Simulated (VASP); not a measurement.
# LaGa2 (P6/mmm) in VASP: a series of runs, part 2 of 2

VASP 6.6.1.

### 4 Relaxation of cell and atoms, PBEsol

INCAR

```
PREC     = Accurate       # precision mode
ENCUT    = 600            # plane-wave cutoff, eV
EDIFF    = 1E-7           # SCF threshold, eV
ISMEAR   = 0              # smearing method
SIGMA    = 0.1            # smearing width, eV
LREAL    = False          # projectors in reciprocal space
LASPH    = True           # aspherical terms in the spheres
NELM     = 100            # most SCF steps
ALGO     = Normal         # electronic algorithm
ISIF     = 3              # what is computed and relaxed
LWAVE    = False          # write WAVECAR
LCHARG   = False          # write CHGCAR
GGA      = PS             # functional
IBRION   = 2              # ionic algorithm
NSW      = 100            # ionic steps
EDIFFG   = -0.005         # ionic threshold
```

KPOINTS

```
Automatic mesh
0
Gamma
  12 12 10
```

POSCAR

```
LaGa2
1.0
    4.2478406046      0.0000000000      0.0000000000
   -2.1239203023      3.6787378748      0.0000000000
    0.0000000000      0.0000000000      4.5994006573
La Ga
1 2
Direct
    0.0000000000      0.0000000000      0.0000000000
    0.3333333333      0.6666666667      0.5000000000
    0.6666666667      0.3333333333      0.5000000000
```

Potentials or basis: VASP PAW PBE potentials, release 64 (La, Ga_d).

Started as:

```
cat potpaw_PBE.64/La/POTCAR potpaw_PBE.64/Ga_d/POTCAR > POTCAR
mpirun -np 1 vasp_std > vasp.out
```

OUTCAR:

```text
PREC = Accurate
   ENCUT = 600
   EDIFF = 1E-7
   ISMEAR = 0
   LREAL = False
   LASPH = True
   NELM = 100
   ISIF = 3
   GGA = PS
   IBRION = 2
   NSW = 100
   EDIFFG = -0.005

 ion  position               nearest neighbor table
   1  0.000  0.000  0.000-
   2  0.333  0.667  0.500-   3 2.45   3 2.45   3 2.45
   3  0.667  0.333  0.500-   2 2.45   2 2.45   2 2.45

  LATTYP: Found a hexagonal cell.
 ALAT       =     4.2478406046
 C/A-ratio  =     1.0827620632

  Lattice vectors:

 A1 = (   4.2478406046,   0.0000000000,   0.0000000000)
 A2 = (  -2.1239203023,   3.6787378748,   0.0000000000)
 A3 = (   0.0000000000,   0.0000000000,   4.5994006573)

Analysis of symmetry for initial positions (statically):
=====================================================================
 Subroutine PRICEL returns:
 Original cell was already a primitive cell.

 Routine SETGRP: Setting up the symmetry group for a
 hexagonal supercell.

 Subroutine GETGRP returns: Found 24 space group operations
 (whereof 24 operations were pure point group operations)
 out of a pool of 24 trial point group operations.

The static configuration has the point symmetry D_6h.

Analysis of symmetry for dynamics (positions and initial velocities):
=====================================================================
 Subroutine PRICEL returns:
 Original cell was already a primitive cell.

 Routine SETGRP: Setting up the symmetry group for a
 hexagonal supercell.

 Subroutine GETGRP returns: Found 24 space group operations
 (whereof 24 operations were pure point group operations)
 out of a pool of 24 trial point group operations.

The dynamic configuration has the point symmetry D_6h.

 Subroutine INISYM returns: Found 24 space group operations
 (whereof 24 operations are pure point group operations),
 and found     1 'primitive' translations

----------------------------------------------------------------------------------------

                                     Primitive cell

  volume of cell :      71.8734

  direct lattice vectors                    reciprocal lattice vectors
     4.247840605  0.000000000  0.000000000     0.235413730  0.135916180  0.000000000
    -2.123920302  3.678737875  0.000000000     0.000000000  0.271832360  0.000000000
     0.000000000  0.000000000  4.599400657     0.000000000  0.000000000  0.217419632

  length of vectors
     4.247840605  4.247840605  4.599400657     0.271832360  0.271832360  0.217419632

  position of ions in fractional coordinates (direct lattice)
     0.000000000  0.000000000  0.000000000
     0.333333333  0.666666667  0.500000000
     0.666666667  0.333333333  0.500000000

  ion indices of the primitive-cell ions
   primitive index   ion index
                 1           1
                 2           2
                 3           3

----------------------------------------------------------------------------------------

 KPOINTS: Automatic mesh

Automatic generation of k-mesh.
 Grid dimensions read from file:
 generate k-points for:   12   12   10
[... 26 lines left out ...]
  0.416667 -0.000000  0.000000      6.000000
[... 16 lines left out ...]
  0.250000  0.000000  0.100000     12.000000
  0.333333  0.000000  0.100000     12.000000
 [... further k-points ...]
   k-points           NKPTS =    114   k-points in BZ     NKDIM =    114   number of bands    NBANDS=     22
   number of dos      NEDOS =    301   number of ions     NIONS =      3
   total plane-waves  NPLWV =  51840
   dimension x,y,z NGX =    36 NGY =   36 NGZ =   40
   dimension x,y,z NGXF=    72 NGYF=   72 NGZF=   80
   ions per type =               1   2
   NGX,Y,Z   is equivalent  to a cutoff of  14.09, 14.09, 14.46 a.u.
   NGXF,Y,Z  is equivalent  to a cutoff of  28.18, 28.18, 28.92 a.u.
 SYSTEM =  unknown system
   PREC   = accura    normal or accurate (medium, high low for compatibility)
   ISTART =      0    job   : 0-new  1-cont  2-samecut
   ICHARG =      2    charge: 1-file 2-atom 10-const
   ISPIN  =      1    spin polarized calculation?
   LNONCOLLINEAR =      F non collinear calculations
   LSORBIT =      F    spin-orbit coupling
   LASPH  =      T    aspherical Exc in radial PAW
   ENCUT  =  600.0 eV  44.10 Ry    6.64 a.u.   8.48  8.48  9.19*2*pi/ulx,y,z
   NELM   =    100;   NELMIN=  2; NELMDL= -5     # of ELM steps
   EDIFF  = 0.1E-06   stopping-criterion for ELM
   LREAL  =      F    real-space projection
   EDIFFG = -.5E-02   stopping-criterion for IOM
   NSW    =    100    number of steps for IOM
   IBRION =      2    ionic relax: 0-MD 1-quasi-New 2-CG
   NFREE  =      1    steps in history (QN), initial steepest desc. (CG)
   ISIF   =      3    stress and relaxation
   ISYM   =      2    0-nonsym 1-usesym 2-fastsym
   POTIM  = 0.5000    time-step for ionic-motion
   TEBEG  =    0.0;   TEEND  =   0.0 temperature during run
   PSTRESS=    0.0 pullay stress
   NELECT =      37.0000    total number of electrons
   NUPDOWN=      -1.0000    fix difference up-down
   EMIN   =  10.00;   EMAX   =-10.00  energy-range for DOS
   EFERMI =   0.00;   METHOD = LEGACY
   ISMEAR =     0;   SIGMA  =   0.10  broadening in eV -4-tet -1-fermi 0-gaus
   EFERMI_NEDOS =   21; number of points for ismear=-14 and -15
   IALGO  =     38    algorithm
   IMIX   =      4    mixing-type and parameters
     AMIX     =   0.40;   BMIX     =  1.00
     AMIX_MAG =   1.60;   BMIX_MAG =  1.00
  volume/ion in A,a.u.               =      23.96       161.68
  Fermi-wavevector in a.u.,A,eV,Ry     =   1.312057  2.479428 23.422335  1.721493
  Thomas-Fermi vector in A             =   2.442475
   LORBIT       =      0    0 simple, 1 ext, 2 COOP (PROOUT), +10 PAW based schemes
   GGA     = PS    functional components
   LHFCALC =     F    Hartree Fock is set to
   AEXX    =    0.0000 exact exchange contribution
   IVDW    =     0    specifies the selected vdW correction
   LEPSILON=     F    determine dielectric tensor
   LRPA    =     F    only Hartree local field effects (RPA)
 conjugate gradient relaxation of ions
 non-spin polarized calculation
 Gauss-broadening in eV      SIGMA  =   0.10
  energy-cutoff  :      600.00
  volume of cell :       71.87
 maximum number of plane-waves:      2436
 NGX is ok and might be reduce to    36
   NGX = 17   NGY = 17   NGZ = 19

--------------------------------------- Ionic step        1  -------------------------------------------

 number of electron      37.0000012 magnetization

 Free energy of the ion-electron system (eV)
  ---------------------------------------------------
  ext. energy  EPLUGINS =         0.00000000
  ---------------------------------------------------
  free energy    TOTEN  =       -14.17012219 eV

  energy without entropy =      -14.16230194  energy(sigma->0) =      -14.16621207

------------------------ aborting loop because EDIFF is reached ----------------------------------------

  FORCE on cell =-STRESS in cart. coord.  units (eV):
  Direction    XX          YY          ZZ          XY          YZ          ZX
  --------------------------------------------------------------------------------------
  -------------------------------------------------------------------------------------
  Total       -0.2205622     -0.2205622     -2.1463199      0.0000000      0.0000000      0.0000000
  in kB       -4.9166967     -4.9166967    -47.8450194      0.0000000      0.0000000      0.0000000
  external PRESSURE =     -19.2261376 kB  Pullay stress =       0.0000000 kB
[... 172 lines left out ...]
--------------------------------------- Ionic step        6  -------------------------------------------

 number of electron      37.0000000 magnetization

 Free energy of the ion-electron system (eV)
  ---------------------------------------------------
  ext. energy  EPLUGINS =         0.00000000
  ---------------------------------------------------
  free energy    TOTEN  =       -14.22111025 eV

  energy without entropy =      -14.21308324  energy(sigma->0) =      -14.21709674

 E-fermi :   6.7011     XC(G=0): -10.7250

 val. band max:        6.6877673381   @ k =   0.2500   0.0000   0.1000
 cond. band min:       6.7113626640   @ k =   0.1667   0.1667   0.4000
 fundamental gap:      0.0235953258
 Fermi energy:         6.7010751358

 k-point     1 :       0.0000    0.0000    0.0000
  band No.  band energies     occupation
      1     -25.6047      2.00000
      2      -9.3478      2.00000
      3      -9.1597      2.00000
      4      -9.1597      2.00000
      5      -7.7514      2.00000
      6      -7.6806      2.00000
[... 589 lines left out ...]
     21       8.6445      0.00000
     22       8.9366      0.00000

 [... further k-points ...]

------------------------ aborting loop because EDIFF is reached ----------------------------------------

  FORCE on cell =-STRESS in cart. coord.  units (eV):
  Direction    XX          YY          ZZ          XY          YZ          ZX
  --------------------------------------------------------------------------------------
  -------------------------------------------------------------------------------------
  Total        0.0002102      0.0002102     -0.0022087      0.0000000      0.0000000      0.0000000
  in kB        0.0048654      0.0048654     -0.0511175      0.0000000      0.0000000      0.0000000
  external PRESSURE =      -0.0137955 kB  Pullay stress =       0.0000000 kB
[... 18 lines left out ...]
  FREE ENERGIE OF THE ION-ELECTRON SYSTEM (eV)
  ---------------------------------------------------
  free  energy   TOTEN  =       -14.2211102493 eV

  energy  without entropy=      -14.2130832389  energy(sigma->0) =      -14.21709674

 reached required accuracy - stopping structural energy minimisation
```

Wall time 14 min (1 thread of Intel Xeon Platinum 8488C (Sapphire Rapids), shared host); peak memory 0.42 GiB.

Results:

* Free energy: -14.2211 eV
* Relaxed volume: 23.08 Å³/atom
* Relaxed cell: a = 4.273 Å, b = 4.273 Å, c = 4.378 Å, α = 90.00°, β = 90.00°, γ = 120.00°
* Space group after relaxing (to 0.1 Å): P6/mmm (No. 191)
* Energy gained by relaxing: 17.0 meV/atom
* Ionic steps: 6
* Pressure after relaxing: 0.0 GPa
* Band gap on the k mesh: zero (an odd number of electrons rules out a gap without spin polarisation)

The path:
| step | energy change (eV) | largest force (eV/Å) | pressure (GPa) | volume (Å³) |
| --- | --- | --- | --- | --- |
| 1 | 0.0000 | 0.0000 | -1.92 | 71.87 |
| 2 | -0.0427 | 0.0000 | 0.70 | 68.90 |
| 3 | -0.0432 | 0.0000 | 0.99 | 68.60 |
| 4 | -0.0509 | 0.0000 | -0.18 | 69.39 |
| 5 | -0.0510 | 0.0000 | -0.08 | 69.32 |
| 6 | -0.0510 | 0.0000 | 0.00 | 69.23 |

Final structure:
```
CELL_PARAMETERS angstrom
4.27312 0.00000 0.00000
-2.13656 3.70063 0.00000
0.00000 0.00000 4.37780
ATOMIC_POSITIONS crystal
La 0.00000 0.00000 0.00000
Ga 0.33333 0.66667 0.50000
Ga 0.66667 0.33333 0.50000
```

Levels at points of the mesh, in eV from the Fermi level:
| k point | band 17 | band 18 | band 19 | band 20 | band 21 | band 22 |
| --- | --- | --- | --- | --- | --- | --- |
| (0.00, 0.00, 0.00) | -0.63 | -0.25 | 0.07 | 0.58 | 2.09 | 2.09 |
| (0.50, 0.00, 0.00) | -0.85 | -0.81 | -0.68 | 1.71 | 2.17 | 2.33 |
| (0.00, 0.00, 0.50) | 0.41 | 0.41 | 1.03 | 1.03 | 1.80 | 1.84 |
| (0.50, 0.00, 0.50) | -1.96 | -1.39 | -0.10 | 1.73 | 2.35 | 2.41 |

Caveat: the PAW data sets were made with another functional, which shifts forces and pressure a little; spin-orbit coupling is left out, which moves the levels of the heavy elements.

### 5 Summary

| task | cell | k mesh | cutoff (eV) | smearing | gap on the mesh (eV) | pressure (GPa) |
| --- | --- | --- | --- | --- | --- | --- |
| single point | a = 4.273, b = 4.273, c = 13.140 Å, angles 90.0, 90.0, 60.0°, 9 atoms, atomic positions A | 10 × 10 × 3 | 520 | gaussian 0.15 eV | none | 0.0 |
| single point | a = 4.273, b = 4.273, c = 4.380 Å, angles 90.0, 90.0, 120.0°, 3 atoms, atomic positions B | 12 × 12 × 10 | 520 | gaussian 0.1 eV | none | 0.0 |
| relaxation of cell and atoms | relaxed from a = 4.248, b = 4.248, c = 4.599 Å, angles 90.0, 90.0, 120.0°, 3 atoms, atomic positions B | 12 × 12 × 10 | 600 | gaussian 0.1 eV | none | 0.0 |

Alike in all rows: level PBEsol; potentials or basis VASP PAW PBE potentials, release 64 (La, Ga_d); no spin polarisation.

Caveats: the PAW data sets were made with another functional, which shifts forces and pressure a little; spin-orbit coupling is left out, which moves the levels of the heavy elements.

Total energies depend on the potentials used, so only differences within one code and one set of settings carry meaning.

The gap in the log of VASP goes by the Fermi energy; the results here count the filled bands.